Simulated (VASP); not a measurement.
All values below come from LDA (Ceperley-Alder, Perdew-Zunger), VASP's LDA PAW potentials (set 64) (plane waves; VASP).

A VASP calculation is set up with these files.

### KPOINTS
```
k-points along high-symmetry lines
10
Line-mode
Reciprocal
  0.000000   0.000000   0.000000 ! GAMMA
  0.500000   0.000000   0.000000 ! M

  0.500000   0.000000   0.000000 ! M
  0.333333   0.333333   0.000000 ! K

  0.333333   0.333333   0.000000 ! K
  0.000000   0.000000   0.000000 ! GAMMA

  0.000000   0.000000   0.000000 ! GAMMA
  0.000000   0.000000   0.500000 ! A

  0.000000   0.000000   0.500000 ! A
  0.500000   0.000000   0.500000 ! L

  0.500000   0.000000   0.500000 ! L
  0.333333   0.333333   0.500000 ! H

  0.333333   0.333333   0.500000 ! H
  0.000000   0.000000   0.500000 ! A

  0.500000   0.000000   0.500000 ! L
  0.500000   0.000000   0.000000 ! M

  0.333333   0.333333   0.500000 ! H
  0.333333   0.333333   0.000000 ! K
```

**INCAR**
```
ALGO  =  Normal
EDIFF  =  1E-7
ENCUT  =  400
ICHARG  =  11
ISMEAR  =  0
LASPH  =  T
LCHARG  =  F
LMAXMIX  =  4
LORBIT  =  11
LREAL  =  F
LWAVE  =  F
NELM  =  100
PREC  =  Accurate
SIGMA  =  0.05
SYSTEM  =  Mg3Sb2
```

POSCAR:
```
Mg3Sb2
1
    4.5028936632     0.0000000000     0.0000000000
   -2.2514468316     3.8996198455    -0.0000000000
    0.0000000000    -0.0000000000     7.1032691043
Mg Sb
3 2
Direct
  1.0000000000   0.0000000000   0.0000000000
  0.3333330000   0.6666670000   0.3673139335
  0.6666670000   0.3333330000   0.6326860665
  0.3333330000   0.6666670000   0.7758683426
  0.6666670000   0.3333330000   0.2241316574
```

POTCAR, in this order: Mg Sb (LDA.64 set). Program: vasp_std. Read from the step before: CHGCAR.

What VASP printed:

### OUTCAR
```
 ion  position               nearest neighbor table
   1  0.000  0.000  0.000-   4 3.05   5 3.05   4 3.05   5 3.05   5 3.05   4 3.05
   2  0.333  0.667  0.367-   5 2.79   5 2.79   5 2.79   4 2.90   3 3.21   3 3.21   3 3.21
   3  0.667  0.333  0.633-   4 2.79   4 2.79   4 2.79   5 2.90   2 3.21   2 3.21   2 3.21
   4  0.333  0.667  0.776-   3 2.79   3 2.79   3 2.79   2 2.90   1 3.05   1 3.05   1 3.05
   5  0.667  0.333  0.224-   2 2.79   2 2.79   2 2.79   3 2.90   1 3.05   1 3.05   1 3.05
  LATTYP: Found a hexagonal cell.
 ALAT       =     4.5028936632
 C/A-ratio  =     1.5774898622
 Subroutine PRICEL returns:
 Original cell was already a primitive cell.
 Subroutine GETGRP returns: Found 12 space group operations
The static configuration has the point symmetry D_3d.
The dynamic configuration has the point symmetry D_3d.
 Subroutine INISYM returns: Found 12 space group operations
   k-points           NKPTS =     90   k-points in BZ     NKDIM =     90   number of bands    NBANDS=     12
   number of dos      NEDOS =    301   number of ions     NIONS =      5
   total plane-waves  NPLWV =  43200
   dimension x,y,z NGX =    30 NGY =   30 NGZ =   48
   dimension x,y,z NGXF=    60 NGYF=   60 NGZF=   96
   ions per type =               3   2
   PREC   = accura    normal or accurate (medium, high low for compatibility)
   ISTART =      0    job   : 0-new  1-cont  2-samecut
   ICHARG =     11    charge: 1-file 2-atom 10-const
   ISPIN  =      1    spin polarized calculation?
   LNONCOLLINEAR =      F non collinear calculations
   LSORBIT =      F    spin-orbit coupling
   INIWAV =      1    electr: 0-lowe 1-rand  2-diag
   ENCUT  =  400.0 eV  29.40 Ry    5.42 a.u.   7.34  7.34 11.58*2*pi/ulx,y,z
   NELM   =    100;   NELMIN=  2; NELMDL= -5     # of ELM steps
   EDIFF  = 0.1E-06   stopping-criterion for ELM
   LREAL  =      F    real-space projection
   NLSPLINE    = F    spline interpolate recip. space projectors
   LMAXMIX     =    4 max onsite mixed and CHGCAR
   VOSKOWN=      0    Vosko Wilk Nusair interpolation
   EDIFFG = 0.1E-05   stopping-criterion for IOM
   NSW    =      0    number of steps for IOM
   NBLOCK =      1;   KBLOCK =      1    inner block; outer block
   IBRION =     -1    ionic relax: 0-MD 1-quasi-New 2-CG
   NFREE  =      0    steps in history (QN), initial steepest desc. (CG)
...
```

OSZICAR:
```
       N       E                     dE             d eps       ncg     rms          rms(c)
DAV:   1     0.417213450273E+02    0.41721E+02   -0.45013E+03  2160   0.811E+02
DAV:   2    -0.124212650652E+02   -0.54143E+02   -0.50073E+02  2688   0.128E+02
DAV:   3    -0.159536914079E+02   -0.35324E+01   -0.32706E+01  2820   0.340E+01
DAV:   4    -0.160278977042E+02   -0.74206E-01   -0.73133E-01  2540   0.497E+00
DAV:   5    -0.160289865988E+02   -0.10889E-02   -0.10888E-02  2580   0.743E-01
DAV:   6    -0.160290149052E+02   -0.28306E-04   -0.28305E-04  2576   0.109E-01
DAV:   7    -0.160290158913E+02   -0.98604E-06   -0.98611E-06  2540   0.194E-02
DAV:   8    -0.160290159337E+02   -0.42404E-07   -0.42470E-07  2472   0.352E-03
   1 F= -.16029016E+02 E0= -.16028883E+02  d E =-.265661E-03
```

OUTCAR:
```
 val. band max:        4.7822234687   @ k =   0.0000   0.0000   0.0000

 cond. band min:       4.9244522964   @ k =   0.3333   0.3333   0.0000



 k-point     1 :       0.0000    0.0000    0.0000
  band No.  band energies     occupation
      1      -5.8559      2.00000
      2      -4.4920      2.00000
      3      -0.4026      2.00000
      4       3.5815      2.00000
      5       3.5815      2.00000
      6       4.3261      2.00000
      7       4.3261      2.00000
      8       4.7822      1.95534
      9       5.9728      0.00000
     10       5.9860      0.00000
     11       7.7913      0.00000
     12       7.7913      0.00000

 k-point     2 :       0.0556    0.0000    0.0000
  band No.  band energies     occupation
      1      -5.8331      2.00000
      2      -4.4783      2.00000
      3      -0.3748      2.00000
      4       3.3271      2.00000
      5       3.5064      2.00000
      6       4.0794      2.00000
      7       4.3369      2.00000
      8       4.7514      1.99603
      9       6.1874      0.00000
     10       6.2503      0.00000
     11       7.6016      0.00000
     12       7.8395      0.00000

 k-point     3 :       0.1111    0.0000    0.0000
  band No.  band energies     occupation
      1      -5.7655      2.00000
      2      -4.4386      2.00000
      3      -0.2919      2.00000
      4       2.7667      2.00000
      5       3.3258      2.00000
      6       3.5724      2.00000
      7       4.3344      2.00000
      8       4.6531      2.00000
      9       6.5389      0.00000
     10       6.7125      0.00000
     11       7.4007      0.00000
     12       7.9789      0.00000

 k-point     4 :       0.1667    0.0000    0.0000
  band No.  band energies     occupation
      1      -5.6552      2.00000
      2      -4.3778      2.00000
      3      -0.1551      2.00000
      4       2.1286      2.00000
      5       3.0093      2.00000
      6       3.1060      2.00000
      7       4.2838      2.00000
...
```

The density is held fixed in this step, so its total energy and stress have no physical meaning. Unless said otherwise, spin-orbit coupling is left out, though it shifts the bands of the heavy elements here.

The structure comes from a computed database's Mg3Sb2 entry (P-3m1); how it stands against other phases isn't given here. It was relaxed first.
